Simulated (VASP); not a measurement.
A cell of TiSe$_{2}$ (1T layered) near equilibrium:

```yaml
crystal:
  lattice:
    - [1.73872, -3.01154, 0.00000]
    - [1.73872, 3.01154, 0.00000]
    - [0.00000, 0.00000, 5.89738]
  atoms:
    - { symbol: Ti, position: [0.00000, 0.00000, 0.00000] }
    - { symbol: Se, position: [0.33333, 0.66667, 0.26195] }
    - { symbol: Se, position: [0.66667, 0.33333, 0.73805] }
```

Level of theory: PBEsol GGA, VASP's PBE PAW potentials (set 64) (plane waves; VASP).

Without a dispersion term in the relaxation, distances and binding between the weakly bound layers, chains or molecules are unreliable, and so is what depends on them.

```csv
run,ΔE (meV/atom),σxx,σyy,σzz,"largest shear component, with its sign (GPa)"
as it is,0.0,0.09,0.09,0.25,0.00
after one change,6.1,2.94,2.94,3.26,0.00
```
Stress is in GPa, positive when the cell is compressed. The atoms keep their fractional positions and aren't relaxed after the change, so the layers themselves are strained with the cell and the response is stiffer than that of a relaxed crystal.

### Question
Name the change that produced these shifts.
A. biaxial strain of +1.0 % in the yz plane
B. uniaxial strain of -1.0 % along y
C. isotropic strain of -1.0 %

### Answer
C, isotropic strain of -1.0 %

The compound is TiSe2 in the 1T layered structure.
